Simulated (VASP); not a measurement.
Calculation: HSE06 screened hybrid, VASP's PBE PAW potentials (set 64) (plane waves; VASP).

The input files of a VASP run:

**POSCAR**
```
Si63
1
   10.9370747000     0.0000000000     0.0000000000
    0.0000000000    10.9370747000     0.0000000000
    0.0000000000     0.0000000000    10.9370747000
Si
63
Direct
  0.5006587613   0.9997914346   0.9997763530
  0.6249600436   0.1254999689   0.1257732830
  0.7499651799   0.2499195293   0.0009442973
  0.8747598101   0.3749195338   0.1255284983
  0.7498694015   0.0006707862   0.2502461205
  0.8746808853   0.1255651167   0.3749089037
  0.9997688927   0.0002156711   0.0002269897
  0.1250011840   0.1249336751   0.1248782483
  0.2499513966   0.2505371373   0.0004954938
  0.3760750645   0.3745128347   0.1249909253
  0.4994068879   0.5006106873   0.0005047489
  0.6255496525   0.6240324368   0.1248035186
  0.7495243722   0.7502653081   0.0004118769
  0.8751995600   0.8751713648   0.1249848591
  0.2500283762   0.0008081408   0.2507316658
  0.3760510843   0.1252630444   0.3749091933
  0.4999315721   0.2512928193   0.2513279553
  0.6249460034   0.3765466071   0.3759424353
  0.7496376836   0.5003359851   0.2505081678
  0.8753396110   0.6241641741   0.3744905592
  0.4993880431   0.0005345415   0.5005602717
  0.6252583020   0.1250555839   0.6240849793
  0.7492882387   0.2508452021   0.5003724974
  0.8755851333   0.3742425528   0.6242043486
  0.7494080421   0.0005541387   0.7500860569
  0.8752298585   0.1249128712   0.8751276708
  0.0001572651   0.4990776652   0.9998642042
  0.1254162683   0.6258553231   0.1255131209
  0.2497917216   0.7502900162   0.0007059182
  0.3742005368   0.8747296431   0.1256136306
  0.9996130578   0.2502153760   0.2502038572
  0.1252650522   0.3744157204   0.3747061579
  0.2514378642   0.4990036922   0.2516767232
  0.3736518505   0.6267199945   0.3747007827
  0.5012632921   0.7486559502   0.2515853046
  0.6255782261   0.8750301897   0.3745885803
  0.0000776123   0.9996657231   0.4993954841
  0.1257200273   0.1255325783   0.6255578350
  0.2517392895   0.2521974413   0.4995383520
  0.3744440429   0.3765323278   0.6261789795
  0.6254128503   0.6260112791   0.6269920883
  0.7480774283   0.7482078909   0.4989746977
  0.8743234650   0.8743896590   0.6258046696
  0.2498948954   0.0006473866   0.7501233662
  0.3743252490   0.1256679102   0.8744655921
  0.5007773787   0.2518627076   0.7486371219
  0.6254945074   0.3740607314   0.8753946641
  0.7486316758   0.4983651713   0.7490601075
  0.8747013854   0.6259627437   0.8746009270
  0.9997591445   0.7503084644   0.2505626223
  0.1257370214   0.8746523388   0.3742096896
  0.9996347337   0.5006869179   0.5004977221
  0.1249523587   0.6247126101   0.6248142663
  0.2509292687   0.7490765742   0.5012092415
  0.3752251832   0.8751668263   0.6248018123
  0.9999985306   0.2503205802   0.7503175922
  0.1256906450   0.3743511828   0.8746443779
  0.2505489298   0.5010593580   0.7494853681
  0.3749672075   0.6246790734   0.8754320513
  0.4985173781   0.7487710047   0.7490751571
  0.6258278164   0.8743878179   0.8743108045
  0.9996196602   0.7502688225   0.7500604978
  0.1251651401   0.8750941623   0.8749817144
```

KPOINTS:
```
K-points
0
G
 1 1 1
0 0 0
```

**INCAR**
```
ISYM = 0
SYSTEM = Si63
LWAVE = .FALSE.
ENCUT = 400
PREC = Normal
NELECT = 250.0
LHFCALC = .TRUE.
EDIFF = 1E-5   # SCF stop (eV)
NELMIN = 4
PRECFOCK = Fast
MAGMOM = 63*0.0317
LASPH = .TRUE.   # aspherical one-centre terms
NELM = 50   # most electronic steps
ISIF = 0
LORBIT = 10
LREAL = Auto   # projection in real space or not
ISMEAR = 0   # Gaussian
NUPDOWN = 2
LCHARG = .FALSE.
HFSCREEN = 0.2   # 1/Angstrom
ISPIN = 2   # spin-polarised
AEXX = 0.25
GGA = PE
SIGMA = 0.05   # width (eV)
ALGO = Normal   # blocked Davidson
```

POTCAR, in this order: Si (PBE.64 set). Program: vasp_gam. Read from the step before: WAVECAR.

The resulting files:

### OUTCAR
```
 ion  position               nearest neighbor table
   1  0.501  1.000  1.000-   2 2.37  61 2.37  30 2.38  45 2.38
   2  0.625  0.125  0.126-   5 2.36   3 2.36   1 2.37  17 2.38
   3  0.750  0.250  0.001-  47 2.36   2 2.36   4 2.36  26 2.37
   4  0.875  0.375  0.126-  31 2.36   3 2.36  27 2.37  19 2.37
   5  0.750  0.001  0.250-   2 2.36  36 2.36   6 2.36  14 2.37
   6  0.875  0.126  0.375-  31 2.36   5 2.36  37 2.37  23 2.38
   7  1.000  0.000  0.000-  26 2.36  14 2.36   8 2.37  63 2.37
   8  0.125  0.125  0.125-   7 2.37   9 2.37  15 2.37  31 2.37
   9  0.250  0.251  0.000-  57 2.36  10 2.37   8 2.37  45 2.37
  10  0.376  0.375  0.125-  17 2.36  11 2.36   9 2.37  33 2.37
  11  0.499  0.501  0.001-  59 2.36  12 2.36  10 2.36  47 2.39
  12  0.626  0.624  0.125-  19 2.36  11 2.36  13 2.37  35 2.37
  13  0.750  0.750  0.000-  61 2.36  12 2.37  14 2.37  49 2.37
  14  0.875  0.875  0.125-   7 2.36  50 2.37  13 2.37   5 2.37
  15  0.250  0.001  0.251-  51 2.36  16 2.37   8 2.37  30 2.37
  16  0.376  0.125  0.375-  17 2.36  21 2.36  15 2.37  39 2.37
  17  0.500  0.251  0.251-  10 2.36  16 2.36  18 2.37   2 2.38
  18  0.625  0.377  0.376-  19 2.36  23 2.36  17 2.37
  19  0.750  0.500  0.251-  12 2.36  20 2.36  18 2.36   4 2.37
  20  0.875  0.624  0.374-  19 2.36  52 2.36  50 2.36  42 2.37
  21  0.499  0.001  0.501-  16 2.36  55 2.36  22 2.36  36 2.38
  22  0.625  0.125  0.624-  23 2.36  21 2.36  25 2.37  46 2.37
  23  0.749  0.251  0.500-  22 2.36  24 2.36  18 2.36   6 2.38
  24  0.876  0.374  0.624-  23 2.36  52 2.36  56 2.36  48 2.37
  25  0.749  0.001  0.750-  61 2.36  22 2.37  26 2.37  43 2.37
  26  0.875  0.125  0.875-   7 2.36  56 2.37  25 2.37   3 2.37
  27  0.000  0.499  1.000-   4 2.37  57 2.37  49 2.38  28 2.38
  28  0.125  0.626  0.126-  29 2.36  50 2.37  27 2.38  33 2.39
  29  0.250  0.750  0.001-  28 2.36  30 2.36  63 2.37  59 2.37
  30  0.374  0.875  0.126-  29 2.36  15 2.37   1 2.38  35 2.39
  31  1.000  0.250  0.250-   4 2.36   6 2.36  32 2.36   8 2.37
  32  0.125  0.374  0.375-  39 2.36  33 2.36  31 2.36  52 2.38
  33  0.251  0.499  0.252-  34 2.36  32 2.36  10 2.37  28 2.39
  34  0.374  0.627  0.375-  54 2.35  35 2.35  33 2.36
  35  0.501  0.749  0.252-  34 2.35  36 2.36  12 2.37  30 2.39
  36  0.626  0.875  0.375-  35 2.36  42 2.36   5 2.36  21 2.38
  37  0.000  1.000  0.499-   6 2.37  51 2.37  43 2.38  38 2.38
  38  0.126  0.126  0.626-  44 2.36  56 2.37  37 2.38  39 2.39
  39  0.252  0.252  0.500-  32 2.36  40 2.36  16 2.37  38 2.39
...
```

**OSZICAR**
```
       N       E                     dE             d eps       ncg     rms          rms(c)
DAV:   1    -0.397853863607E+03   -0.39785E+03   -0.12234E+01   636   0.796E+00    0.191E+01
DAV:   2    -0.397961772113E+03   -0.10791E+00   -0.34268E-01   735   0.129E+00    0.125E+01
DAV:   3    -0.397947188028E+03    0.14584E-01   -0.40500E-02   729   0.393E-01    0.740E+00
DAV:   4    -0.397942880237E+03    0.43078E-02   -0.10453E-02   684   0.178E-01    0.427E+00
DAV:   5    -0.397940772040E+03    0.21082E-02   -0.13180E-03   747   0.763E-02    0.246E+00
DAV:   6    -0.397939994762E+03    0.77728E-03   -0.77498E-04   738   0.567E-02    0.139E+00
DAV:   7    -0.397939803517E+03    0.19124E-03   -0.29227E-04   702   0.315E-02    0.789E-01
DAV:   8    -0.397939742948E+03    0.60569E-04   -0.58302E-05   675   0.145E-02    0.452E-01
DAV:   9    -0.397939731670E+03    0.11278E-04   -0.31009E-05   513   0.102E-02    0.259E-01
DAV:  10    -0.397939736834E+03   -0.51643E-05   -0.20405E-05   513   0.788E-03
   1 F= -.39793974E+03 E0= -.39793974E+03  d E =-.554197E-06  mag=     2.0000
```

OUTCAR:
```
------------------------ aborting loop because EDIFF is reached ----------------------------------------
  volume of cell :     1308.29
      direct lattice vectors                 reciprocal lattice vectors
    10.937074700  0.000000000  0.000000000     0.091432127  0.000000000  0.000000000
     0.000000000 10.937074700  0.000000000     0.000000000  0.091432127  0.000000000
     0.000000000  0.000000000 10.937074700     0.000000000  0.000000000  0.091432127
 POSITION                                       TOTAL-FORCE (eV/Angst)
 -----------------------------------------------------------------------------------
      5.47574     10.93479     10.93463         0.023364      0.012687      0.020748
      6.83523      1.37260      1.37559         0.005792     -0.031957     -0.040688
      8.20243      2.73339      0.01033        -0.015918      0.021813      0.022354
      9.56731      4.10052      1.37291         0.031038     -0.000259     -0.042716
      8.20138      0.00734      2.73696        -0.008680      0.019019      0.019531
      9.56645      1.37332      4.10041         0.026003     -0.038731     -0.001110
     10.93455      0.00236      0.00248        -0.032034      0.035923      0.047266
      1.36715      1.36641      1.36580         0.038757     -0.019649     -0.022354
      2.73374      2.74014      0.00542        -0.036452      0.030799      0.034391
      4.11316      4.09607      1.36704         0.031726     -0.041814     -0.037400
      5.46205      5.47522      0.00552        -0.027556      0.025527      0.029291
      6.84168      6.82509      1.36499         0.049678     -0.026140     -0.046341
      8.19760      8.20571      0.00450        -0.032065      0.030689      0.033268
      9.57212      9.57181      1.36697         0.014112     -0.039885     -0.028329
      2.73458      0.00884      2.74227        -0.037920      0.031145      0.039003
      4.11290      1.37001      4.10041         0.030701     -0.029302     -0.049751
      5.46779      2.74841      2.74879         0.009469     -0.015686     -0.012388
      6.83508      4.11832      4.11171         0.127071     -0.111075     -0.147913
      8.19884      5.47221      2.73983         0.023277     -0.025055     -0.015674
      9.57365      6.82653      4.09583         0.033802     -0.032196     -0.044407
      5.46184      0.00585      5.47467        -0.026724      0.020768      0.044016
      6.83850      1.36774      6.82566         0.050320     -0.035208     -0.035008
      8.19502      2.74351      5.47261         0.018374     -0.005191     -0.001661
      9.57634      4.09312      6.82697         0.031026     -0.031151     -0.039212
      8.19633      0.00606      8.20375        -0.034250      0.029127      0.039412
      9.57245      1.36618      9.57134         0.013197     -0.023805     -0.044626
      0.00172      5.45845     10.93559        -0.009940     -0.012914      0.017763
      1.37169      6.84503      1.37275         0.025000      0.040863     -0.031931
      2.73199      8.20598      0.00772        -0.026954      0.031273      0.022661
      4.09266      9.56698      1.37385        -0.044011     -0.025272     -0.026628
     10.93284      2.73662      2.73650        -0.023523      0.011742      0.020848
      1.37003      4.09501      4.09819         0.011544     -0.030118     -0.042809
      2.74999      5.45764      2.75261        -0.019619     -0.080934      0.048711
      4.08666      6.85448      4.09813        -0.150920      0.110160     -0.036372
      5.48235      8.18811      2.75161         0.086620      0.012742      0.058024
      6.84200      9.57027      4.09690         0.030190     -0.015672     -0.031581
      0.00085     10.93342      5.46193        -0.008217      0.018511     -0.019576
      1.37501      1.37296      6.84177         0.018636     -0.028168      0.044129
      2.75329      2.75830      5.46349        -0.010987      0.052263     -0.067433
      4.09532      4.11816      6.84857        -0.148756     -0.012368      0.130063
      6.84019      6.84673      6.85746         0.033500      0.122412      0.131549
      8.18178      8.18321      5.45732        -0.041053      0.021170     -0.085163
      9.56254      9.56327      6.84447         0.028250     -0.016882      0.042068
      2.73312      0.00708      8.20416        -0.026426      0.019209      0.037578
      4.09402      1.37444      9.56410        -0.040959     -0.035411     -0.023248
      5.47704      2.75464      8.18790         0.074242      0.060925      0.016122
      6.84108      4.09113      9.57426         0.036229     -0.024408     -0.023656
      8.18784      5.45066      8.19253        -0.044606     -0.065639      0.013030
      9.56667      6.84620      9.56558         0.024342      0.033245     -0.025923
     10.93444      8.20618      2.74042        -0.036010      0.037441      0.037537
      1.37520      9.56614      4.09276         0.025378     -0.030607     -0.049359
     10.93308      5.47605      5.47398        -0.025902      0.020900      0.045986
      1.36661      6.83253      6.83364        -0.001720     -0.017043     -0.023232
      2.74443      8.19271      5.48176        -0.032393      0.037159      0.073711
      4.10387      9.57176      6.83350         0.028688     -0.006574     -0.029045
     10.93706      2.73777      8.20628        -0.043655      0.039420      0.036471
      1.37469      4.09431      9.56605         0.020660     -0.042051     -0.030241
      2.74027      5.48012      8.19718        -0.026293      0.035069      0.039004
      4.10104      6.83216      9.57467         0.028158     -0.019937     -0.012312
      5.45232      8.18936      8.19269        -0.049293      0.039940      0.047319
      6.84473      9.56324      9.56240         0.041843     -0.025007     -0.029913
     10.93291      8.20575      8.20347        -0.031446      0.025836      0.041240
      1.36894      9.57097      9.56974         0.023297     -0.031668     -0.035093
 -----------------------------------------------------------------------------------
    total drift:                                0.006818     -0.059649     -0.069003
  FREE ENERGIE OF THE ION-ELECTRON SYSTEM (eV)
  ---------------------------------------------------
  free  energy   TOTEN  =      -397.9397368340 eV

  energy  without entropy=     -397.9397362798  energy(sigma->0) =     -397.93973656

  exchange ACFDT corr.  =         0.00000000  see jH, gK, PRB 81, 115126

 total charge

# of ion       s       p       d       tot
------------------------------------------
    1        0.759   0.935   0.000   1.694
    2        0.751   0.949   0.000   1.700
    3        0.748   0.955   0.000   1.703
    4        0.751   0.952   0.000   1.702
    5        0.748   0.955   0.000   1.703
    6        0.751   0.949   0.000   1.701
    7        0.748   0.955   0.000   1.704
    8        0.749   0.952   0.000   1.701
    9        0.748   0.955   0.000   1.704
   10        0.749   0.956   0.000   1.705
   11        0.749   0.955   0.000   1.704
   12        0.749   0.956   0.000   1.706
   13        0.748   0.955   0.000   1.703
   14        0.749   0.952   0.000   1.701
   15        0.748   0.955   0.000   1.703
   16        0.749   0.956   0.000   1.705
   17        0.750   0.948   0.000   1.698
   18        0.790   0.874   0.000   1.664
   19        0.749   0.952   0.000   1.701
   20        0.749   0.957   0.000   1.706
   21        0.749   0.955   0.000   1.704
   22        0.749   0.956   0.000   1.705
   23        0.750   0.949   0.000   1.699
   24        0.749   0.956   0.000   1.705
   25        0.748   0.955   0.000   1.703
...
```
(Selected blocks of OUTCAR.)

The cell is charged, with a uniform compensating background. The supercell is sampled at Γ alone, which is coarse: total energies, pressure and levels can be off, energies of defects by several tenths of an eV.

The cell is a supercell with a defect, built from Si (diamond): vac_Si, charge +2. NUPDOWN = 2 holds the cell in a triplet, which is an excited state: the ground state of the doubly positive silicon vacancy is a singlet. The cell's shape comes from a PBE relaxation.
